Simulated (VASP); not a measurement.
Data:

```
NiGe
1.0
    2.93363     0.00000     0.00000
    0.00000     2.93363     0.00000
    0.00000     0.00000     2.93363
Ni Ge
1 1
Direct
  0.00000   0.00000   0.00000
  0.50000   0.50000   0.50000
```

Method: r2SCAN meta-GGA with spin-orbit coupling, VASP's PBE PAW potentials (set 64) (plane waves; VASP 6.6.1). Settings: 400 eV cut-off, 11×11×11 Γ-centred mesh, Gaussian smearing of 0.050 eV, potentials Ni Ge_d.

Problem. The job: NiGe (relaxed from the CsCl structure, space group Pm-3m), 2 atoms, r2SCAN+SOC, static run plus bands along six high-symmetry lines of 8 k-points each, 400 eV, 11×11×11 Γ-centred mesh. Roughly how much core time does it take on a busy server core?

Solution. About 10 core-minutes (one run on a shared machine, a rough figure). It had 56 irreducible k-points, 32 bands, up to 934 plane-wave coefficients per band (both spinor components counted) and 15 electronic steps.

The structure was generated: NiGe was put into the CsCl type (Pm-3m), which need not be its known phase. It was relaxed first, which changed the volume by +6 %.
